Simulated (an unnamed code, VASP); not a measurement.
# Cross-check of SnGe between VASP and the unnamed code, part 2 of 2

Wanted: the spread between two codes on one cell, functional and k mesh. The cell is generated by rule, not measured, and may not be a known phase. The cell is taken from a series of runs on this material, whose earlier steps may have relaxed, scaled, displaced or heated it; both programs get it as it stands.

VASP 6.6.1 and the unnamed code.

So far: The structure; the unnamed code: zone-centre phonons, LDA; VASP: zone-centre phonons, LDA.

**3. VASP: zone-centre phonons, LDA (continued)**

Level of this step: LDA; plane waves and PAW (Ge_d, Sn_d); invented cell (VASP).

Numbers of over 12 decimals in the logs are rounded to 6 here.

Parts of OUTCAR (step 3):

```text
ion  position               nearest neighbor table
   1  0.000  0.000  0.017-   2 2.51   2 2.51   4 2.62   4 2.62
   2  0.500  0.000  0.233-   1 2.51   1 2.51   3 2.62   3 2.62
   3  0.500  0.500  0.483-   2 2.62   2 2.62   4 2.75   4 2.75
   4  0.000  0.500  0.767-   1 2.62   1 2.62   3 2.75   3 2.75

  LATTYP: Found a simple orthorhombic cell.
 ALAT       =     4.2712850124
 B/A-ratio  =     1.0021503664
 C/A-ratio  =     1.4252369679

 Subroutine GETGRP returns: Found  8 space group operations
 (whereof  4 operations were pure point group operations)

The static configuration has the point symmetry C_2v.
 The point group associated with its full space group is D_2h.

 Found     75 irreducible k-points:

   k-points           NKPTS =     75   k-points in BZ     NKDIM =     75   number of bands    NBANDS=     34

   dimension x,y,z NGX =    32 NGY =   32 NGZ =   48
   dimension x,y,z NGXF=    64 NGYF=   64 NGZF=   96

   ENCUT  =  500.0 eV  36.75 Ry    6.06 a.u.   7.79  7.80 11.10*2*pi/ulx,y,z

   NELECT =      56.0000    total number of electrons

 k-points in reciprocal lattice and weights: Automatic mesh
   0.00000000  0.00000000  0.00000000       0.003
   0.12500000  0.00000000  0.00000000       0.006
   0.25000000  0.00000000  0.00000000       0.006
   0.37500000  0.00000000  0.00000000       0.006
   0.50000000  0.00000000  0.00000000       0.003
   0.00000000  0.12500000  0.00000000       0.006
   0.12500000  0.12500000  0.00000000       0.013
   0.25000000  0.12500000  0.00000000       0.013
   0.37500000  0.12500000  0.00000000       0.013
[...]
0.37500000  0.50000000  0.40000000       0.013
   0.50000000  0.50000000  0.40000000       0.006

 average (electrostatic) potential at core
       1 -74.8857       2 -74.8857       3-101.4198       4-101.4198

  Total        0.0233609      0.0161506      0.0228263      0.0000000      0.0000000      0.0000000
  in kB        0.3362825      0.2324895      0.3285875      0.0000000      0.0000000      0.0000000
  external PRESSURE =       0.2991198 kB  Pullay stress =       0.0000000 kB

  energy-cutoff  :      500.00
  volume of cell :      111.30
      direct lattice vectors                 reciprocal lattice vectors
     4.271285012  0.000000000  0.000000000     0.234121581  0.000000000  0.000000000
     0.000000000  4.280469840  0.000000000     0.000000000  0.233619214  0.000000000
     0.000000000  0.000000000  6.087593300     0.000000000  0.000000000  0.164268530

 POSITION                                       TOTAL-FORCE (eV/Angst)
 -----------------------------------------------------------------------------------
      0.00000      0.00000      0.10072         0.000000      0.000000     -0.000006
      2.13564      0.00000      1.42118         0.000000      0.000000      0.000006
      2.13564      2.14023      2.93814         0.000000      0.000000     -0.001323
      0.00000      2.14023      4.67135         0.000000      0.000000      0.001323
 -----------------------------------------------------------------------------------
    total drift:                                0.000000      0.000000      0.000000

 Eigenvectors and eigenvalues of the dynamical matrix
 ----------------------------------------------------

   1 f  =    7.226593 THz    45.406023 2PiTHz  241.053198 cm-1    29.886774 meV
             X         Y         Z           dx          dy          dz
      0.000000  0.000000  0.100715     0.000000    0.000000   -0.650560
      2.135643  0.000000  1.421183    -0.000000   -0.000000    0.650560
      2.135643  2.140235  2.938137     0.000000    0.000000   -0.277077
      0.000000  2.140235  4.671355    -0.000000   -0.000000    0.277077

   2 f  =    7.119070 THz    44.730433 2PiTHz  237.466600 cm-1    29.442093 meV
             X         Y         Z           dx          dy          dz
      0.000000  0.000000  0.100715    -0.697079   -0.000000   -0.000000
      2.135643  0.000000  1.421183     0.697079    0.000000    0.000000
      2.135643  2.140235  2.938137    -0.118661   -0.000000   -0.000000
      0.000000  2.140235  4.671355     0.118661    0.000000    0.000000

   3 f  =    7.068360 THz    44.411818 2PiTHz  235.775124 cm-1    29.232377 meV
             X         Y         Z           dx          dy          dz
      0.000000  0.000000  0.100715     0.000000   -0.576162   -0.000000
      2.135643  0.000000  1.421183    -0.000000    0.576162    0.000000
      2.135643  2.140235  2.938137     0.000000   -0.409924   -0.000000
      0.000000  2.140235  4.671355    -0.000000    0.409924    0.000000

   4 f  =    6.636389 THz    41.697663 2PiTHz  221.366116 cm-1    27.445888 meV
             X         Y         Z           dx          dy          dz
      0.000000  0.000000  0.100715     0.000000    0.555780   -0.000000
      2.135643  0.000000  1.421183    -0.000000    0.555780   -0.000000
      2.135643  2.140235  2.938137     0.000000   -0.437159    0.000000
      0.000000  2.140235  4.671355     0.000000   -0.437159   -0.000000

   5 f  =    5.925259 THz    37.229501 2PiTHz  197.645371 cm-1    24.504892 meV
             X         Y         Z           dx          dy          dz
      0.000000  0.000000  0.100715     0.118661    0.000000    0.000000
      2.135643  0.000000  1.421183    -0.118661   -0.000000    0.000000
      2.135643  2.140235  2.938137    -0.697079    0.000000   -0.000000
      0.000000  2.140235  4.671355     0.697079   -0.000000    0.000000

   6 f  =    5.639418 THz    35.433506 2PiTHz  188.110722 cm-1    23.322747 meV
             X         Y         Z           dx          dy          dz
      0.000000  0.000000  0.100715    -0.000000    0.000000    0.557464
      2.135643  0.000000  1.421183     0.000000    0.000000    0.557464
      2.135643  2.140235  2.938137     0.000000   -0.000000   -0.435011
      0.000000  2.140235  4.671355    -0.000000   -0.000000   -0.435011

   7 f  =    5.339404 THz    33.548462 2PiTHz  178.103332 cm-1    22.081989 meV
             X         Y         Z           dx          dy          dz
      0.000000  0.000000  0.100715     0.000000   -0.000000   -0.277077
      2.135643  0.000000  1.421183    -0.000000   -0.000000    0.277077
      2.135643  2.140235  2.938137    -0.000000    0.000000    0.650560
      0.000000  2.140235  4.671355     0.000000   -0.000000   -0.650560

   8 f  =    1.487387 THz     9.345525 2PiTHz   49.613874 cm-1     6.151334 meV
             X         Y         Z           dx          dy          dz
      0.000000  0.000000  0.100715     0.000000   -0.409924   -0.000000
      2.135643  0.000000  1.421183     0.000000    0.409924   -0.000000
      2.135643  2.140235  2.938137    -0.000000    0.576162   -0.000000
      0.000000  2.140235  4.671355    -0.000000   -0.576162    0.000000

   9 f  =    1.310111 THz     8.231668 2PiTHz   43.700585 cm-1     5.418180 meV
             X         Y         Z           dx          dy          dz
      0.000000  0.000000  0.100715    -0.530270   -0.000000   -0.000000
      2.135643  0.000000  1.421183    -0.530270    0.000000   -0.000000
      2.135643  2.140235  2.938137     0.467775    0.000000   -0.000000
      0.000000  2.140235  4.671355     0.467775   -0.000000   -0.000000

  10 f/i=    0.006119 THz     0.038445 2PiTHz    0.204096 cm-1     0.025305 meV
             X         Y         Z           dx          dy          dz
      0.000000  0.000000  0.100715    -0.000000   -0.000000    0.435011
      2.135643  0.000000  1.421183    -0.000000   -0.000000    0.435011
      2.135643  2.140235  2.938137    -0.000000   -0.000000    0.557464
      0.000000  2.140235  4.671355    -0.000000   -0.000000    0.557464

  11 f/i=    0.018419 THz     0.115728 2PiTHz    0.614379 cm-1     0.076173 meV
             X         Y         Z           dx          dy          dz
      0.000000  0.000000  0.100715    -0.000000   -0.437159   -0.000000
      2.135643  0.000000  1.421183    -0.000000   -0.437159   -0.000000
      2.135643  2.140235  2.938137    -0.000000   -0.555780   -0.000000
      0.000000  2.140235  4.671355    -0.000000   -0.555780   -0.000000

  12 f/i=    0.077571 THz     0.487395 2PiTHz    2.587501 cm-1     0.320809 meV
             X         Y         Z           dx          dy          dz
      0.000000  0.000000  0.100715    -0.467775    0.000000   -0.000000
      2.135643  0.000000  1.421183    -0.467775    0.000000   -0.000000
      2.135643  2.140235  2.938137    -0.530270    0.000000   -0.000000
      0.000000  2.140235  4.671355    -0.530270    0.000000   -0.000000

 ELASTIC MODULI CONTR FROM IONIC RELAXATION (kBar)
 Direction    XX          YY          ZZ          XY          YZ          ZX
 --------------------------------------------------------------------------------
 XX        -242.5166    236.1355     -8.3386      0.0000     -0.0000     -0.0000
 YY         236.1355   -239.2991      0.2366      0.0000      0.0000      0.0000
 ZZ          -8.3386      0.2366     -6.9131      0.0000     -0.0000     -0.0000
 XY           0.0000      0.0000      0.0000      0.0000      0.0000      0.0000
 YZ          -0.0000      0.0000     -0.0000      0.0000   -218.2845     -0.0000
 ZX          -0.0000      0.0000     -0.0000      0.0000     -0.0000   -188.4331
 --------------------------------------------------------------------------------
```

**4. Side by side**

Known differences besides the potentials themselves: the two LDA forms differ slightly; the cutoff is 420 eV in the unnamed code and 500 eV in VASP; VASP's log shows a relativistic correction to its local exchange, the unnamed code's none. Total energies have different zeros and are not compared.

The two programs side by side:

| quantity | unnamed code | VASP | difference |
| --- | --- | --- | --- |
| optical mode 1 (cm⁻¹) | 44.9 | 43.7 | +1.2 |
| optical mode 2 (cm⁻¹) | 50.5 | 49.6 | +0.9 |
| optical mode 3 (cm⁻¹) | 177.7 | 178.1 | -0.25 % |
| optical mode 4 (cm⁻¹) | 186.9 | 188.1 | -0.64 % |
| optical mode 5 (cm⁻¹) | 195.8 | 197.6 | -0.91 % |
| optical mode 6 (cm⁻¹) | 220.9 | 221.4 | -0.23 % |
| optical mode 7 (cm⁻¹) | 235.5 | 235.8 | -0.13 % |
| optical mode 8 (cm⁻¹) | 236.1 | 237.5 | -0.58 % |
| optical mode 9 (cm⁻¹) | 240.7 | 241.1 | -0.16 % |

Modes are paired by rising frequency, not by their patterns, so a pair may set unlike modes beside each other; they are those without the splitting of longitudinal modes.

**5. Outcome**

| Item | Value |
| --- | --- |
| r.m.s. difference of the optical zone-centre modes, each program's sorted by frequency (zone-centre phonons, LDA) | 1.0 cm⁻¹ |
| difference in optical mode 5 (zone-centre phonons, LDA) | -0.9 % |

In words: The r.m.s. difference of the optical zone-centre modes, each program's sorted by frequency is 1.0 cm⁻¹ (zone-centre phonons, LDA). Among the rows given in per cent, the largest difference of the zone-centre phonons, LDA pair is in optical mode 5, -0.9 %. Such differences can come from data sets, numerical settings and the points named under the comparisons, not from the functional's error against experiment.

Measured cost of the runs behind these results (DFPT phonons, LDA, SnGe, 4 atoms, k-mesh 8×8×5), on shared hosts:

| program | cutoff | hardware | wall time |
| --- | --- | --- | --- |
| VASP | 500 eV | 2 MPI ranks of Intel Xeon Platinum 8488C (Sapphire Rapids) | not given |
| unnamed code | 420 eV | 8 threads of Arm Neoverse V1 | 30 s |

[Lines on the potential files, build, host, timing and source positions are cut from VASP's logs without a mark.]

[Logs are printed without paths, hosts, clocks, repeated set-up lines and the standing remarks that a program may print on its own settings, such as how far it seeks lower states.]

[Hosts, paths, dates, database ids (printed as entryN), source tags and the programs' standing remarks are cut or masked in the printed files.]

[VASP runs that did not converge can be left out without a line of their own.]
